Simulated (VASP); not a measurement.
# Mg2CuS2Br (Imm2) in VASP: further runs

Mg2CuS2Br is run at these levels: LDA; tasks: single point, relaxation of cell and atoms.

Everything below comes from runs of VASP 6.6.1. Logs are shortened: lines on timing, memory, paths and dates and some standing lists are left out, and cuts for length are marked.

## 1. The cell of the first run

The structure is orthorhombic, space group Imm2 (No. 44). The conventional cell has a = 3.979 Å, b = 3.994 Å, c = 16.491 Å, α = 90.00°, β = 90.00°, γ = 90.00°. Within 3.4 Å of Br (site symmetry mm2) lie 2 Mg at 2.54 Å and 2 Cu at 2.69 Å. Cu (site symmetry mm2) has 2 S at 2.14 Å and 2 Br at 2.69 Å within 2.8 Å. Mg (site symmetry mm2) has 2 S at 2.38 Å and 2 Br at 2.54 Å within 3.1 Å. Within 3.2 Å of Mg (site symmetry mm2) lie 4 S at 2.39 to 2.47 Å. S (site symmetry mm2) has 4 Mg at 2.38 to 2.47 Å within 3.1 Å. Within 2.8 Å of S (site symmetry mm2) lie 2 Cu at 2.14 Å and 2 Mg at 2.39 Å.

## 2. Single point, LDA

INCAR

```
PREC = Accurate
ENCUT = 520
EDIFF = 1E-6
ISMEAR = 0
SIGMA = 0.02
LREAL = F
LASPH = T
NELM = 80
ALGO = Normal
ISIF = 2
LWAVE = F
LCHARG = F
GGA = CA
NBANDS = 26
```

KPOINTS

```
Automatic mesh
0
Gamma
  6 6 6
```

POSCAR

```
Mg2CuS2Br
1.0
    2.8238365239      2.8238365239      0.0000000000
   -2.8135736325      2.8135736325      0.0000000000
    2.8187050782      0.0051314457      8.2456151684
Br Cu Mg S
1 1 2 2
Direct
    0.0862702123      0.4137297877      0.8274595754
    0.6954046715      0.3045953285      0.6091906570
   -0.0095675311      0.0095675311      0.0191350623
    0.3229524961      0.6770475039      0.3540950078
    0.4115539469      0.0884460531      0.1768921062
    0.7433862043      0.7566137957      0.5132275914
```

Potentials or basis: VASP PAW LDA potentials, release 64 (Br, Cu, Mg, S).

The run is started by

```bash
> cat potpaw_LDA.64/Br/POTCAR potpaw_LDA.64/Cu/POTCAR potpaw_LDA.64/Mg/POTCAR potpaw_LDA.64/S/POTCAR > POTCAR
> mpirun -np 1 vasp_std > vasp.out
```

OUTCAR:

```text
PREC = Accurate
   ENCUT = 520
   EDIFF = 1E-6
   ISMEAR = 0
   LREAL = F
   LASPH = T
   NELM = 80
   ISIF = 2
   GGA = CA

 ion  position               nearest neighbor table
   1  0.086  0.414  0.827-   3 2.54   3 2.54   2 2.69   2 2.69
   2  0.695  0.305  0.609-   6 2.14   6 2.14   1 2.69   1 2.69
   3  0.990  0.010  0.019-   5 2.38   5 2.38   1 2.54   1 2.54
   4  0.323  0.677  0.354-   6 2.39   6 2.39   5 2.47   5 2.47
   5  0.412  0.088  0.177-   3 2.38   3 2.38   4 2.47   4 2.47
   6  0.743  0.757  0.513-   2 2.14   2 2.14   4 2.39   4 2.39

  LATTYP: Found a body centered orthorhombic cell.
 ALAT       =     3.9789939898
 B/A-ratio  =     1.0036476356
 C/A-ratio  =     4.1445728189

  Lattice vectors:

 A1 = (   2.8187050782,   0.0051314457,  -8.2456151684)
 A2 = (  -2.8187050782,  -0.0051314457,  -8.2456151684)
 A3 = (   0.0051314457,   2.8187050782,   8.2456151684)

Analysis of symmetry for initial positions (statically):
=====================================================================
 Subroutine PRICEL returns:
 Original cell was already a primitive cell.

 Routine SETGRP: Setting up the symmetry group for a
 body centered orthorhombic supercell.

 Subroutine GETGRP returns: Found  4 space group operations
 (whereof  4 operations were pure point group operations)
 out of a pool of  8 trial point group operations.

The static configuration has the point symmetry C_2v.

Analysis of symmetry for dynamics (positions and initial velocities):
=====================================================================
 Subroutine PRICEL returns:
 Original cell was already a primitive cell.

 Routine SETGRP: Setting up the symmetry group for a
 body centered orthorhombic supercell.

 Subroutine GETGRP returns: Found  4 space group operations
 (whereof  4 operations were pure point group operations)
 out of a pool of  8 trial point group operations.

The dynamic configuration has the point symmetry C_2v.

 Subroutine INISYM returns: Found  4 space group operations
 (whereof  4 operations are pure point group operations),
 and found     1 'primitive' translations

----------------------------------------------------------------------------------------

                                     Primitive cell

  volume of cell :     131.0240

  direct lattice vectors                    reciprocal lattice vectors
     2.823836524  2.823836524  0.000000000     0.177064074  0.177064074 -0.060638290
    -2.813573632  2.813573632  0.000000000    -0.177709939  0.177709939  0.060638290
     2.818705078  0.005131446  8.245615168     0.000000000  0.000000000  0.121276579

  length of vectors
     3.993507910  3.978993990  8.714085962     0.257643892  0.258531714  0.121276579

  position of ions in fractional coordinates (direct lattice)
     0.086270212  0.413729788  0.827459575
     0.695404672  0.304595328  0.609190657
     0.990432469  0.009567531  0.019135062
     0.322952496  0.677047504  0.354095008
     0.411553947  0.088446053  0.176892106
     0.743386204  0.756613796  0.513227591

  ion indices of the primitive-cell ions
   primitive index   ion index
                 1           1
                 2           2
                 3           3
                 4           4
                 5           5
                 6           6

----------------------------------------------------------------------------------------

 KPOINTS: Automatic mesh

Automatic generation of k-mesh.
 Grid dimensions read from file:
 generate k-points for:    6    6    6

 Generating k-lattice:

  Cartesian coordinates                     Fractional coordinates (reciprocal lattice)
     0.029510679  0.029510679 -0.010106382     0.166666667  0.000000000  0.000000000
    -0.029618323  0.029618323  0.010106382     0.000000000  0.166666667  0.000000000
     0.000000000  0.000000000  0.020212763     0.000000000  0.000000000  0.166666667

  Length of vectors
     0.042940649  0.043088619  0.020212763

  Shift w.r.t. Gamma in fractional coordinates (k-lattice)
     0.000000000  0.000000000  0.000000000

 Subroutine IBZKPT returns following result:
 ===========================================

 Found     46 irreducible k-points:

 Following reciprocal coordinates:
            Coordinates               Weight
  0.000000  0.000000  0.000000      1.000000
  0.166667  0.000000 -0.000000      4.000000
  0.333333  0.000000 -0.000000      4.000000
  0.500000  0.000000  0.000000      2.000000
  0.000000  0.166667 -0.000000      4.000000
  0.166667  0.166667 -0.000000      4.000000
[... 16 lines left out ...]
  0.500000  0.000000  0.166667      4.000000
 -0.333333  0.000000  0.166667      4.000000
 [... further k-points ...]
   k-points           NKPTS =     46   k-points in BZ     NKDIM =     46   number of bands    NBANDS=     26
   number of dos      NEDOS =    301   number of ions     NIONS =      6
   total plane-waves  NPLWV =  63000
   dimension x,y,z NGX =    30 NGY =   30 NGZ =   70
   dimension x,y,z NGXF=    60 NGYF=   60 NGZF=  140
   ions per type =               1   1   2   2
   NGX,Y,Z   is equivalent  to a cutoff of  12.49, 12.53, 13.35 a.u.
   NGXF,Y,Z  is equivalent  to a cutoff of  24.98, 25.07, 26.71 a.u.
 SYSTEM =  unknown system
   PREC   = accura    normal or accurate (medium, high low for compatibility)
   ISTART =      0    job   : 0-new  1-cont  2-samecut
   ICHARG =      2    charge: 1-file 2-atom 10-const
   ISPIN  =      1    spin polarized calculation?
   LNONCOLLINEAR =      F non collinear calculations
   LSORBIT =      F    spin-orbit coupling
   LASPH  =      T    aspherical Exc in radial PAW
   ENCUT  =  520.0 eV  38.22 Ry    6.18 a.u.   7.43  7.40 16.20*2*pi/ulx,y,z
   NELM   =     80;   NELMIN=  2; NELMDL= -5     # of ELM steps
   EDIFF  = 0.1E-05   stopping-criterion for ELM
   LREAL  =      F    real-space projection
   EDIFFG = 0.1E-04   stopping-criterion for IOM
   NSW    =      0    number of steps for IOM
   IBRION =     -1    ionic relax: 0-MD 1-quasi-New 2-CG
   NFREE  =      0    steps in history (QN), initial steepest desc. (CG)
   ISIF   =      2    stress and relaxation
   ISYM   =      2    0-nonsym 1-usesym 2-fastsym
   POTIM  = 0.5000    time-step for ionic-motion
   TEBEG  =    0.0;   TEEND  =   0.0 temperature during run
   PSTRESS=    0.0 pullay stress
   NELECT =      34.0000    total number of electrons
   NUPDOWN=      -1.0000    fix difference up-down
   EMIN   =  10.00;   EMAX   =-10.00  energy-range for DOS
   EFERMI =   0.00;   METHOD = LEGACY
   ISMEAR =     0;   SIGMA  =   0.02  broadening in eV -4-tet -1-fermi 0-gaus
   EFERMI_NEDOS =   21; number of points for ismear=-14 and -15
   IALGO  =     38    algorithm
   IMIX   =      4    mixing-type and parameters
     AMIX     =   0.40;   BMIX     =  1.00
     AMIX_MAG =   1.60;   BMIX_MAG =  1.00
  volume/ion in A,a.u.               =      21.84       147.37
  Fermi-wavevector in a.u.,A,eV,Ry     =   1.044201  1.973254 14.835195  1.090356
  Thomas-Fermi vector in A             =   2.178944
   LORBIT       =      0    0 simple, 1 ext, 2 COOP (PROOUT), +10 PAW based schemes
   GGA     = CA    functional components
   LHFCALC =     F    Hartree Fock is set to
   AEXX    =    0.0000 exact exchange contribution
   IVDW    =     0    specifies the selected vdW correction
   LEPSILON=     F    determine dielectric tensor
   LRPA    =     F    only Hartree local field effects (RPA)
 non-spin polarized calculation
 Gauss-broadening in eV      SIGMA  =   0.02
  energy-cutoff  :      520.00
  volume of cell :      131.02
 maximum number of plane-waves:      3571
 NGX is ok and might be reduce to    30
   NGX = 15   NGY = 15   NGZ = 33

 number of electron      34.0000001 magnetization

 Free energy of the ion-electron system (eV)
  ---------------------------------------------------
  ext. energy  EPLUGINS =         0.00000000
  ---------------------------------------------------
  free energy    TOTEN  =       -26.19067897 eV

  energy without entropy =      -26.19067897  energy(sigma->0) =      -26.19067897

 E-fermi :   3.0034     XC(G=0):  -9.2107

 val. band max:        2.8553931875   @ k =  -0.3333   0.0000   0.3333
 cond. band min:       4.4970087004   @ k =   0.0000   0.0000   0.0000
 fundamental gap:      1.6416155129
 Fermi energy:         3.0033730464

 k-point     1 :       0.0000    0.0000    0.0000
  band No.  band energies     occupation
      1     -13.0329      2.00000
      2      -9.9259      2.00000
      3      -9.4986      2.00000
      4      -2.1590      2.00000
      5      -1.4165      2.00000
      6      -0.8455      2.00000
[... 18 lines left out ...]
     25       9.3800      0.00000
     26      10.3476      0.00000

 k-point     2 :       0.1667    0.0000   -0.0000
  band No.  band energies     occupation
      1     -12.9942      2.00000
      2      -9.8515      2.00000
      3      -9.4595      2.00000
      4      -2.1931      2.00000
      5      -1.5788      2.00000
      6      -0.8397      2.00000
[... 18 lines left out ...]
     25       9.4175      0.00000
     26       9.6190      0.00000

 k-point     3 :       0.3333    0.0000   -0.0000
  band No.  band energies     occupation
      1     -12.9146      2.00000
      2      -9.6653      2.00000
      3      -9.4098      2.00000
      4      -2.3300      2.00000
      5      -2.0373      2.00000
      6      -1.2566      2.00000
[... 572 lines left out ...]
 k-point    23 :       0.5000    0.0000    0.1667
  band No.  band energies     occupation
      1     -12.8736      2.00000
      2      -9.4981      2.00000
      3      -9.4545      2.00000
      4      -2.4478      2.00000
      5      -2.2393      2.00000
      6      -1.5962      2.00000
[... 18 lines left out ...]
     25       9.4668      0.00000
     26       9.5237      0.00000

 k-point    24 :      -0.3333    0.0000    0.1667
  band No.  band energies     occupation
      1     -12.9144      2.00000
      2      -9.6681      2.00000
      3      -9.4084      2.00000
      4      -2.2369      2.00000
      5      -1.9330      2.00000
      6      -1.4103      2.00000
[... 18 lines left out ...]
     25       9.5200      0.00000
     26       9.6265      0.00000

 [... further k-points ...]

------------------------ aborting loop because EDIFF is reached ----------------------------------------

  FORCE on cell =-STRESS in cart. coord.  units (eV):
  Direction    XX          YY          ZZ          XY          YZ          ZX
  --------------------------------------------------------------------------------------
  -------------------------------------------------------------------------------------
  Total       -0.1693438     -0.1693438     -0.2555402     -0.0429547      0.0000000      0.0000000
  in kB       -2.0707562     -2.0707562     -3.1247761     -0.5252557      0.0000000      0.0000000
  external PRESSURE =      -2.4220961 kB  Pullay stress =       0.0000000 kB

 VOLUME and BASIS-vectors are now :
 -----------------------------------------------------------------------------
  energy-cutoff  :      520.00
  volume of cell :      131.02
      direct lattice vectors                 reciprocal lattice vectors
     2.823836524  2.823836524  0.000000000     0.177064074  0.177064074 -0.060638290
    -2.813573632  2.813573632  0.000000000    -0.177709939  0.177709939  0.060638290
     2.818705078  0.005131446  8.245615168     0.000000000  0.000000000  0.121276579

 POSITION                                       TOTAL-FORCE (eV/Angst)
 -----------------------------------------------------------------------------------
      1.41192      1.41192      6.82291        -0.000000      0.000000      0.014990
      2.82384      2.82384      5.02315         0.000000     -0.000000      0.017613
      2.82384      2.82384      0.15778         0.000000      0.000000     -0.010024
      0.00513      2.81871      2.91973        -0.000000     -0.000000      0.011859
      1.41192      1.41192      1.45858         0.000000     -0.000000     -0.001650
      1.41705      4.23062      4.23188        -0.000000      0.000000     -0.032787
 -----------------------------------------------------------------------------------
    total drift:                                0.000199      0.000044      0.000434

  FREE ENERGIE OF THE ION-ELECTRON SYSTEM (eV)
  ---------------------------------------------------
  free  energy   TOTEN  =       -26.1906789722 eV

  energy  without entropy=      -26.1906789722  energy(sigma->0) =      -26.19067897
```

Run time: 90 s. Hardware: 1 thread of Intel Xeon 6975P-C (Granite Rapids), shared host; peak memory 0.31 GiB.

Results:

```
Free energy            : -26.1907 eV
Pressure               : -0.2 GPa
Largest force          : 0.033 eV/Å
Band gap on the k mesh : 1.64 eV
```

Forces in eV/Å, atoms in the order of the input:
```
Br   0.000  0.000  0.015
Cu   0.000  0.000  0.018
Mg   0.000  0.000 -0.010
Mg   0.000  0.000  0.012
S    0.000  0.000 -0.002
S    0.000  0.000 -0.033
```

A k mesh can miss the band edges.

## 3. Relaxation of cell and atoms, LDA

INCAR

```
SYSTEM = Mg2CuS2Br
ALGO = Normal ; EDIFF = 1E-7
EDIFFG = -0.005 ; ENCUT = 600
GGA = CA ; IBRION = 2
ISIF = 3 ; ISMEAR = 0
LASPH = .True. ; LCHARG = .False.
LREAL = .False. ; LWAVE = .False.
NELM = 80 ; NSW = 100
PREC = Accurate ; SIGMA = 0.02
```

KPOINTS

```
k-points
0
Gamma
  6 6 6
  0 0 0
```

POSCAR

```
Mg2CuS2Br
1.0
    2.8325877785      2.8325877785      0.0000000000
   -2.8164475167      2.8164475167      0.0000000000
    2.8245176476      0.0080701309      8.2117082303
Br Cu Mg S
1 1 2 2
Direct
    0.0864519344      0.4135480656      0.8270961313
    0.6954674177      0.3045325823      0.6090651646
   -0.0099663472      0.0099663472      0.0199326944
    0.3227499639      0.6772500361      0.3545000721
    0.4116938301      0.0883061699      0.1766123399
    0.7436032011      0.7563967989      0.5127935978
```

Potentials or basis: VASP PAW LDA potentials, release 64 (Br, Cu, Mg, S).

The run is started by

```bash
> cat potpaw_LDA.64/Br/POTCAR potpaw_LDA.64/Cu/POTCAR potpaw_LDA.64/Mg/POTCAR potpaw_LDA.64/S/POTCAR > POTCAR
> mpirun -np 1 vasp_std > vasp.out
```

Wall time 9.3 min (1 thread of Intel Xeon 6975P-C (Granite Rapids), shared host); peak memory 0.36 GiB.

The run converged. Its results:

```
Free energy                           : -26.1922 eV
Relaxed volume                        : 21.72 Å³/atom
Relaxed cell                          : a = 3.994 Å, b = 3.980 Å, c = 8.670 Å, α = 103.27°, β = 76.68°, γ = 90.00°
Space group after relaxing (to 0.1 Å) : Imm2 (No. 44)
Energy gained by relaxing             : 0.1 meV/atom
Ionic steps                           : 15
Pressure after relaxing               : 0.0 GPa
Largest force after relaxing          : 0.005 eV/Å
Band gap on the k mesh                : 1.65 eV (least direct gap 1.65 eV)
```

Forces on the atoms (eV/Å):
```
Br   0.000  0.000 -0.003
Cu   0.000  0.000  0.005
Mg   0.000  0.000 -0.003
Mg   0.000  0.000  0.002
S    0.000  0.000  0.004
S    0.000  0.000 -0.005
```

The path:
```csv
step,energy change (eV),largest force (eV/Å),pressure (GPa),volume (Å³)
1,0.0000,0.0518,-0.16,131.02
2,-0.0006,0.0254,-0.03,130.61
3,-0.0006,0.0261,-0.04,130.56
4,-0.0006,0.0279,0.02,130.46
5,-0.0007,0.0180,0.00,130.43
6,-0.0007,0.0277,0.00,130.39
7,-0.0007,0.0241,0.00,130.40
8,-0.0008,0.0137,0.01,130.38
9,-0.0008,0.0141,0.00,130.37
10,-0.0008,0.0083,-0.01,130.37
11,-0.0008,0.0095,-0.02,130.38
12,-0.0008,0.0078,-0.02,130.37
13,-0.0008,0.0055,0.01,130.31
14,-0.0008,0.0052,0.02,130.31
15,-0.0008,0.0049,0.02,130.32
```

Final structure:
```xyz
6
Lattice="2.8239 2.8239 0.0000 -2.8144 2.8144 0.0000 2.8192 0.0048 8.1985" Properties=species:S:1:pos:R:3 pbc="T T T"
Br    1.4120    1.4120    6.7816
Cu    2.8239    2.8239    5.0028
Mg    2.8239    2.8239    0.1544
Mg    0.0048    2.8192    2.9029
S     1.4120    1.4120    1.4478
S     1.4167    4.2311    4.2069
```

Levels at points of the mesh, in eV from the valence-band top:
| k point | band 13 | band 14 | band 15 | band 16 | band 17 | band 18 | band 19 | band 20 | band 21 |
| --- | --- | --- | --- | --- | --- | --- | --- | --- | --- |
| (0.00, 0.00, 0.00) | -1.59 | -1.46 | -0.59 | -0.27 | -0.01 | 1.65 | 2.89 | 3.36 | 4.16 |
| (0.50, 0.00, 0.00) | -1.58 | -1.34 | -0.89 | -0.06 | -0.04 | 3.10 | 3.99 | 4.26 | 4.84 |
| (0.00, 0.50, 0.00) | -1.51 | -1.38 | -1.02 | -0.98 | -0.30 | 3.15 | 4.11 | 4.44 | 5.14 |
| (0.50, 0.50, 0.00) | -1.45 | -1.38 | -1.32 | -1.03 | -0.80 | 2.13 | 3.33 | 3.87 | 4.02 |
| (0.00, 0.00, 0.50) | -1.59 | -1.45 | -0.63 | -0.51 | -0.04 | 2.32 | 2.89 | 3.34 | 3.88 |

A k mesh can miss the band edges.
